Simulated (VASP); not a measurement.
# LaN (Pm-3m) in VASP: notebook, part 2 of 2

VASP 6.6.1. Earlier steps stand in the parts before.

### Step 3. Relaxation of cell and atoms, PBE

This run uses another cell than the first one, of 13.76 Å³/atom, 0.865 times its volume.

The input, INCAR:

```
SYSTEM = LaN
ALGO = Normal ; EDIFF = 1E-7
EDIFFG = -0.05 ; ENCUT = 600
GGA = PE ; IBRION = 2
ISIF = 3 ; ISMEAR = 0
LASPH = .TRUE. ; LCHARG = .FALSE.
LREAL = .FALSE. ; LWAVE = .FALSE.
NELM = 80 ; NSW = 100
PREC = Accurate ; SIGMA = 0.1
```

The input, KPOINTS:

```
k-points
0
G
  6 6 6
  0 0 0
```

The input, POSCAR:

```
LaN
1.0
    3.0189600000      0.0000000000      0.0000000000
    0.0000000000      3.0189600000      0.0000000000
    0.0000000000      0.0000000000      3.0189600000
La N
1 1
Direct
    0.0000000000      0.0000000000      0.0000000000
    0.5000000000      0.5000000000      0.5000000000
```

Potentials or basis: VASP PAW PBE potentials, release 64 (La, N).

Started as:

```bash
cat potpaw_PBE.64/La/POTCAR potpaw_PBE.64/N/POTCAR > POTCAR
mpirun -np 1 vasp_std > vasp.out
```

OUTCAR:

```text
SYSTEM = LaN
   EDIFF = 1E-7
   EDIFFG = -0.05
   ENCUT = 600
   GGA = PE
   IBRION = 2
   ISIF = 3
   ISMEAR = 0
   LASPH = .TRUE.
   LREAL = .FALSE.
   NELM = 80
   NSW = 100
   PREC = Accurate

 ion  position               nearest neighbor table
   1  0.000  0.000  0.000-   2 2.61   2 2.61   2 2.61   2 2.61   2 2.61   2 2.61   2 2.61   2 2.61

   2  0.500  0.500  0.500-   1 2.61   1 2.61   1 2.61   1 2.61   1 2.61   1 2.61   1 2.61   1 2.61

  LATTYP: Found a simple cubic cell.
 ALAT       =     3.0189600000

  Lattice vectors:

 A1 = (   3.0189600000,   0.0000000000,   0.0000000000)
 A2 = (   0.0000000000,   3.0189600000,   0.0000000000)
 A3 = (   0.0000000000,   0.0000000000,   3.0189600000)

Analysis of symmetry for initial positions (statically):
=====================================================================
 Subroutine PRICEL returns:
 Original cell was already a primitive cell.

 Routine SETGRP: Setting up the symmetry group for a
 simple cubic supercell.

 Subroutine GETGRP returns: Found 48 space group operations
 (whereof 48 operations were pure point group operations)
 out of a pool of 48 trial point group operations.

The static configuration has the point symmetry O_h .

Analysis of symmetry for dynamics (positions and initial velocities):
=====================================================================
 Subroutine PRICEL returns:
 Original cell was already a primitive cell.

 Routine SETGRP: Setting up the symmetry group for a
 simple cubic supercell.

 Subroutine GETGRP returns: Found 48 space group operations
 (whereof 48 operations were pure point group operations)
 out of a pool of 48 trial point group operations.

The dynamic configuration has the point symmetry O_h .

 Subroutine INISYM returns: Found 48 space group operations
 (whereof 48 operations are pure point group operations),
 and found     1 'primitive' translations

----------------------------------------------------------------------------------------

                                     Primitive cell

  volume of cell :      27.5152
[... 97 lines left out ...]
   EMIN   =  10.00;   EMAX   =-10.00  energy-range for DOS
   EFERMI =   0.00;   METHOD = LEGACY
   ISMEAR =     0;   SIGMA  =   0.10  broadening in eV -4-tet -1-fermi 0-gaus
   EFERMI_NEDOS =   21; number of points for ismear=-14 and -15
   IALGO  =     38    algorithm
   IMIX   =      4    mixing-type and parameters
     AMIX     =   0.40;   BMIX     =  1.00
     AMIX_MAG =   1.60;   BMIX_MAG =  1.00
  volume/ion in A,a.u.               =      13.76        92.84
  Fermi-wavevector in a.u.,A,eV,Ry     =   1.366441  2.582199 25.404258  1.867160
  Thomas-Fermi vector in A             =   2.492581
   LORBIT       =      0    0 simple, 1 ext, 2 COOP (PROOUT), +10 PAW based schemes
   GGA     = PE    functional components
   LHFCALC =     F    Hartree Fock is set to
   AEXX    =    0.0000 exact exchange contribution
   IVDW    =     0    specifies the selected vdW correction
   LEPSILON=     F    determine dielectric tensor
   LRPA    =     F    only Hartree local field effects (RPA)
 conjugate gradient relaxation of ions
 non-spin polarized calculation
 Gauss-broadening in eV      SIGMA  =   0.10
  energy-cutoff  :      600.00
  volume of cell :       27.52
 maximum number of plane-waves:       931
   NGX = 13   NGY = 13   NGZ = 13

--------------------------------------- Ionic step        1  -------------------------------------------

 number of electron      16.0000002 magnetization

 Free energy of the ion-electron system (eV)
  ---------------------------------------------------
  ext. energy  EPLUGINS =         0.00000000
  ---------------------------------------------------
  free energy    TOTEN  =       -14.38080011 eV

  energy without entropy =      -14.37683451  energy(sigma->0) =      -14.37881731

 E-fermi :  11.8355     XC(G=0): -12.2959

 val. band max:       11.8261890137   @ k =   0.1667   0.0000   0.0000
 cond. band min:      11.9328282592   @ k =   0.3333   0.0000   0.0000
 fundamental gap:      0.1066392455
 Fermi energy:        11.8354537932

 k-point     1 :       0.0000    0.0000    0.0000
  band No.  band energies     occupation
      1     -20.3072      2.00000
      2      -2.0639      2.00000
      3      -2.0639      2.00000
      4      -2.0639      2.00000
      5      -0.7467      2.00000
      6      11.0511      2.00000
      7      11.0511      2.00000
      8      12.2062      0.00000
      9      12.2062      0.00000
     10      12.2062      0.00000
     11      15.6112      0.00000
     12      15.6112      0.00000
[... 354 lines left out ...]
--------------------------------------- Ionic step        3  -------------------------------------------

 number of electron      15.9999997 magnetization

 Free energy of the ion-electron system (eV)
  ---------------------------------------------------
  ext. energy  EPLUGINS =         0.00000000
  ---------------------------------------------------
  free energy    TOTEN  =       -14.67224456 eV

  energy without entropy =      -14.66830884  energy(sigma->0) =      -14.67027670

 E-fermi :   9.9392     XC(G=0): -11.5299

 val. band max:        9.9139200384   @ k =   0.1667   0.0000   0.0000
 cond. band min:      10.1865023886   @ k =   0.3333   0.0000   0.0000
 fundamental gap:      0.2725823502
 Fermi energy:         9.9391892997

 k-point     1 :       0.0000    0.0000    0.0000
  band No.  band energies     occupation
      1     -22.2246      2.00000
      2      -4.5732      2.00000
      3      -4.5732      2.00000
      4      -4.5732      2.00000
      5      -2.3725      2.00000
      6       9.4509      2.00000
      7       9.4509      2.00000
      8      10.1909      0.00037
      9      10.1909      0.00037
     10      10.1909      0.00037
     11      13.2062      0.00000
     12      13.2062      0.00000
[... 312 lines left out ...]
  FREE ENERGIE OF THE ION-ELECTRON SYSTEM (eV)
  ---------------------------------------------------
  free  energy   TOTEN  =       -14.6722445609 eV

  energy  without entropy=      -14.6683088403  energy(sigma->0) =      -14.67027670

 reached required accuracy - stopping structural energy minimisation
```

CONTCAR:

```text
LaN
   1.00000000000000
     3.1722716794263479   -0.0000000000000000   -0.0000000000000000
    -0.0000000000000000    3.1722716794263479    0.0000000000000000
    -0.0000000000000000   -0.0000000000000000    3.1722716794263479
  La              N
     1     1
Direct
     0.0000000000000000    0.0000000000000000    0.0000000000000000
     0.5000000000000000    0.5000000000000000    0.5000000000000000

  0.00000000E+00  0.00000000E+00  0.00000000E+00
  0.00000000E+00  0.00000000E+00  0.00000000E+00
```

Run time: 38 s. Hardware: 1 thread of Intel Xeon Platinum 8488C (Sapphire Rapids), shared host; peak memory 0.15 GiB.

Results:

| Property | Result |
| --- | --- |
| Free energy | -14.6722 eV |
| Relaxed volume | 15.96 Å³/atom |
| Relaxed cell | a = 3.172 Å, b = 3.172 Å, c = 3.172 Å, α = 90.00°, β = 90.00°, γ = 90.00° |
| Space group after relaxing (to 0.05 Å) | Pm-3m (No. 221) |
| Energy gained by relaxing | 145.7 meV/atom |
| Ionic steps | 3 |
| Pressure after relaxing | -0.4 GPa |
| Band gap on the k mesh | none (metal or under the smearing width) |

The path:
| step | energy change (eV) | largest force (eV/Å) | pressure (GPa) | volume (Å³) |
| --- | --- | --- | --- | --- |
| 1 | 0.0000 | 0.0000 | 24.56 | 27.52 |
| 2 | -0.0581 | 0.0000 | -13.28 | 36.80 |
| 3 | -0.2914 | 0.0000 | -0.37 | 31.92 |

Final structure:
```
La N
1.0
     3.17227    0.00000    0.00000
     0.00000    3.17227    0.00000
     0.00000    0.00000    3.17227
La N
1 1
Direct
  0.00000 0.00000 0.00000
  0.50000 0.50000 0.50000
```

Levels at points of the mesh, in eV from the Fermi level:
| k point | band 6 | band 7 | band 8 | band 9 | band 10 | band 11 |
| --- | --- | --- | --- | --- | --- | --- |
| (0.00, 0.00, 0.00) | -0.49 | -0.49 | 0.25 | 0.25 | 0.25 | 3.27 |
| (0.50, 0.00, 0.00) | -3.25 | -0.94 | -0.94 | 0.61 | 2.50 | 3.01 |
| (0.50, 0.50, 0.00) | -0.94 | -0.94 | -0.12 | 1.71 | 2.94 | 3.29 |
| (0.50, 0.50, 0.50) | -4.16 | -4.16 | -4.16 | 3.40 | 3.40 | 3.40 |

Caveat: the volume moved by over 15 % at a fixed basis, so the end points are rough; the relaxation stopped at a loose force limit of 0.05 eV/Å, so its end isn't a converged minimum.
